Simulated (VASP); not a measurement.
Output of a VASP run:

OSZICAR:
```
       N       E                     dE             d eps       ncg     rms          rms(c)
DAV:   1    -0.136126294310E+03   -0.13613E+03   -0.73298E-04  3024   0.299E-01    0.106E-01
DAV:   2    -0.136127610313E+03   -0.13160E-02   -0.85354E-03  3096   0.122E+00    0.362E-01
DAV:   3    -0.136126212714E+03    0.13976E-02   -0.59194E-03  3200   0.112E+00    0.115E-01
DAV:   4    -0.136126111495E+03    0.10122E-03   -0.69378E-04  3102   0.358E-01    0.220E-02
DAV:   5    -0.136126112492E+03   -0.99693E-06   -0.77524E-05  2996   0.809E-02    0.890E-03
DAV:   6    -0.136126112227E+03    0.26551E-06   -0.93324E-06  2280   0.272E-02
   1 F= -.13612611E+03 E0= -.13612522E+03  d E =-.267794E-02
```

OUTCAR:
```
------------------------ aborting loop because EDIFF is reached ----------------------------------------
  FORCE on cell =-STRESS in cart. coord.  units (eV):
  Direction    XX          YY          ZZ          XY          YZ          ZX
  --------------------------------------------------------------------------------------
  Total      -11.1929059    -10.2559961     -1.1245125      0.0000000      0.0000000      0.0000000
  in kB      -27.9266807    -25.5890590     -2.8056970      0.0000000      0.0000000      0.0000000
  external PRESSURE =     -18.7738122 kB  Pullay stress =       0.0000000 kB
  volume of cell :      642.15
      direct lattice vectors                 reciprocal lattice vectors
     3.855769399  0.000000000  0.000000000     0.259351610  0.000000000  0.000000000
     0.000000000  5.452880930  0.000000000     0.000000000  0.183389297  0.000000000
     0.000000000  0.000000000 30.541970108     0.000000000  0.000000000  0.032741830
 POSITION                                       TOTAL-FORCE (eV/Angst)
 -----------------------------------------------------------------------------------
      1.92788      1.44486      8.52266         0.000000      0.012426     -0.000807
      0.00000      1.36610     10.38512         0.000000      0.002719      0.007965
      0.00000      4.08678     10.38512         0.000000     -0.002719      0.007965
      1.92788      4.00802      8.52266        -0.000000     -0.012426     -0.000807
      1.92788      1.35616     12.40739         0.000000     -0.007593      0.007823
      0.00000      1.36169     14.27792         0.000000      0.004555      0.000016
      0.00000      4.09119     14.27792         0.000000     -0.004555      0.000016
      1.92788      4.09672     12.40739        -0.000000      0.007593      0.007823
      1.92788      1.36475     16.26405         0.000000     -0.004555     -0.000016
      0.00000      1.37028     18.13458         0.000000      0.007593     -0.007823
      0.00000      4.08260     18.13458         0.000000     -0.007593     -0.007823
      1.92788      4.08813     16.26405         0.000000      0.004555     -0.000016
      1.92788      1.36034     20.15685         0.000000     -0.002719     -0.007965
      0.00000      1.28158     22.01931        -0.000000     -0.012426      0.000807
      0.00000      4.17130     22.01931         0.000000      0.012426      0.000807
      1.92788      4.09254     20.15685         0.000000      0.002719     -0.007965
      0.00000      0.00000      8.56510         0.000000     -0.000000     -0.008261
      1.92788      2.72644     10.57242         0.000000     -0.000000      0.013991
      0.00000      0.00000     12.33432         0.000000     -0.000000     -0.012710
      1.92788      2.72644     14.35187         0.000000     -0.000000      0.007646
      0.00000      0.00000     16.19010         0.000000     -0.000000     -0.007646
      1.92788      2.72644     18.20765         0.000000     -0.000000      0.012710
      0.00000      0.00000     19.96955         0.000000     -0.000000     -0.013991
      1.92788      2.72644     21.97687         0.000000     -0.000000      0.008261
 -----------------------------------------------------------------------------------
    total drift:                               -0.000000      0.000000     -0.000000
  FREE ENERGIE OF THE ION-ELECTRON SYSTEM (eV)
  ---------------------------------------------------
  free  energy   TOTEN  =      -136.1261122268 eV

  energy  without entropy=     -136.1234342840  energy(sigma->0) =     -136.12521958

 total charge

# of ion       s       p       d       tot
------------------------------------------
    1        0.795   0.771   0.000   1.566
    2        0.740   0.822   0.000   1.562
    3        0.740   0.822   0.000   1.562
    4        0.795   0.771   0.000   1.566
    5        0.739   0.837   0.000   1.576
    6        0.741   0.829   0.000   1.570
    7        0.741   0.829   0.000   1.570
    8        0.739   0.837   0.000   1.576
    9        0.741   0.829   0.000   1.570
   10        0.739   0.837   0.000   1.576
   11        0.739   0.837   0.000   1.576
   12        0.741   0.829   0.000   1.570
   13        0.740   0.822   0.000   1.562
   14        0.795   0.771   0.000   1.566
   15        0.795   0.771   0.000   1.566
   16        0.740   0.822   0.000   1.562
   17        0.504   0.549   8.429   9.482
   18        0.555   0.756   8.438   9.749
   19        0.546   0.750   8.424   9.720
   20        0.546   0.761   8.426   9.734
...
```
(Selected blocks of OUTCAR.)

POSCAR:
```
NiSi2(110) slab
1
    3.8557693988     0.0000000000     0.0000000000
    0.0000000000     5.4528809299     0.0000000000
    0.0000000000     0.0000000000    30.5419701081
Si Ni
16 8
Direct
  0.5000000000   0.2649724058   0.2790476392
  0.0000000000   0.2505288469   0.3400279772
  0.0000000000   0.7494711531   0.3400279772
  0.5000000000   0.7350275942   0.2790476392
  0.5000000000   0.2487051346   0.4062406442
  0.0000000000   0.2497189524   0.4674852839
  0.0000000000   0.7502810476   0.4674852839
  0.5000000000   0.7512948654   0.4062406442
  0.5000000000   0.2502810476   0.5325147161
  0.0000000000   0.2512948654   0.5937593558
  0.0000000000   0.7487051346   0.5937593558
  0.5000000000   0.7497189524   0.5325147161
  0.5000000000   0.2494711531   0.6599720228
  0.0000000000   0.2350275942   0.7209523608
  0.0000000000   0.7649724058   0.7209523608
  0.5000000000   0.7505288469   0.6599720228
  0.0000000000   0.0000000000   0.2804369758
  0.5000000000   0.5000000000   0.3461604844
  0.0000000000   0.0000000000   0.4038482644
  0.5000000000   0.5000000000   0.4699064729
  0.0000000000   0.0000000000   0.5300935271
  0.5000000000   0.5000000000   0.5961517356
  0.0000000000   0.0000000000   0.6538395156
  0.5000000000   0.5000000000   0.7195630242
```

Question: Write an INCAR and KPOINTS that could have produced this output.

Answer: One answer among several that fit: the input of the run itself, PBE GGA, plane waves, VASP's PBE PAW potentials (set 64).

File KPOINTS:
```
Automatic mesh
0
G
7 5 1
```

INCAR:
```
! general
SYSTEM   =  NiSi2(110) slab
PREC     =  Normal
ENCUT    =  400
LREAL    =  Auto
LASPH    =  T   ! aspherical one-centre terms

! electronic loop
EDIFF    =  1E-6
NELM     =  100   ! most electronic steps
NELMIN   =  4
ALGO     =  Normal   ! blocked Davidson
LMAXMIX  =  4   ! l cut-off of mixed one-centre charges

! smearing
ISMEAR   =  1
SIGMA    =  0.1

! functional
GGA      =  PE

! output
LWAVE    =  F
LCHARG   =  F
LORBIT   =  11
LVHAR    =  T

! other
LDIPOL   =  T
IDIPOL   =  3
DIPOL    =  0.5 0.5 0.5
```

POTCAR, in this order: Si Ni (PBE.64 set). Program: vasp_std. Read from the step before: WAVECAR.

The cell is a thin slab with vacuum, built from NiSi2 (fluorite): (110) face. The run is not spin-polarised, so no magnetic state was tried.
